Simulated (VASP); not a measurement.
## From an unnamed-code input to VASP: NaTlS2 (strained I-III-VI2 ordering on zincblende lattice)

Unnamed-code input

```yaml
crystal:
  lattice:
    - [2.1623621727, 1.2484403825, 7.5540921162]
    - [-2.1623621727, 1.2484403825, 7.5540921162]
    - [0.0, -2.496880765, 7.5540921162]
  atoms:
    - { symbol: Na, position: [1.0055611724, 0.0055611724, 0.0055611724] }
    - { symbol: Tl, position: [0.489381415, 0.489381415, 0.489381415] }
    - { symbol: S, position: [0.3830311967, 0.3830311967, 0.3830311967] }
    - { symbol: S, position: [0.8720262158, 0.8720262158, 0.8720262158] }
kpoints:
  mp_grid: { grid: [8, 8, 8] }
  band_path:
    path:
      - [0.0, 0.0, 0.0]
      - [-0.5, -0.5, -0.5]
      - [-0.5, -0.1848754029, -0.8151245971]
      - [-0.1848754029, 0.1848754029, -0.5]
      - [0.0, 0.0, -0.5]
      - [0.0, 0.3424377014, -0.3424377014]
      - [-0.3424377014, 0.0, -0.6575622986]
      - [-0.5, 0.0, -0.5]
      - [0.210937, 0.210937, 0.210937]
    npoints: 1
hamiltonian:
  xc: pbe
scf:
  occupations: { method: fermi_dirac, width: 0.02 }
  n_extra_bands: 5
output:
  forces: true
  stress: true
  eigenvalues: true
  write_density: true
  write_potential: true
  elf: true
  volumetric_format: npy
```

Which VASP files do the same job?



INCAR

```
GGA = PE
ISIF = 2
EDIFF = 1E-7
NBANDS = 24
IBRION = -1
NELM = 120
LASPH = .TRUE.
LWAVE = .FALSE.
NSW = 0
PREC = Accurate
ISMEAR = -1
LREAL = .FALSE.
LCHARG = .FALSE.
SIGMA = 0.02
ENCUT = 520
```

KPOINTS

```
KPOINTS created by Atomic Simulation Environment
0
Gamma
8 8 8
0 0 0
```

KPOINTS_OPT

```
special points
9
Reciprocal
0.0000000000 0.0000000000 0.0000000000 1
-0.5000000000 -0.5000000000 -0.5000000000 1
-0.5000000000 -0.1848754029 -0.8151245971 1
-0.1848754029 0.1848754029 -0.5000000000 1
0.0000000000 0.0000000000 -0.5000000000 1
0.0000000000 0.3424377014 -0.3424377014 1
-0.3424377014 0.0000000000 -0.6575622986 1
-0.5000000000 0.0000000000 -0.5000000000 1
0.2109370000 0.2109370000 0.2109370000 1
```

POSCAR

```
Na Tl S
 1.0000000000000000
     2.1623621727053610    1.2484403824969046    7.5540921161999997
    -2.1623621727053610    1.2484403824969046    7.5540921161999997
     0.0000000000000000   -2.4968807649938092    7.5540921161999997
 Na  Tl  S
   1   1   2
Cartesian
  2.1623621727053615  1.2484403824969048  7.6801209424465648
 -0.0000000000000001 -0.0000000000000000 11.0904968659822831
  0.0000000000000000 -0.0000000000000000  8.6803588295112668
 -0.0000000000000000  0.0000000000000001 19.7620990860436727
```

VASP ran with the recommended PBE PAW datasets (32 valence electrons in the cell). Other inputs would serve too.

```csv
,unnamed code,VASP
gap between bands v and c,-0.01 eV (bands overlap: a metal),-0.01 eV (bands overlap: a metal)
least direct gap,0.00 eV,0.00 eV
pressure,-0.6 GPa,-0.6 GPa
largest force,0.21 eV/Å,0.18 eV/Å
```

Each program uses its own PAW datasets. VASP's cell holds 32 valence electrons and the unnamed code's 34. The unnamed code's stress includes a Pulay correction; VASP's doesn't.

The PBE single point behind this (4 atoms in its input) took 9.9 min on one MPI rank of Intel Xeon Platinum 8488C. Command: `mpirun -np 1 vasp_std`. The host was shared with other jobs.
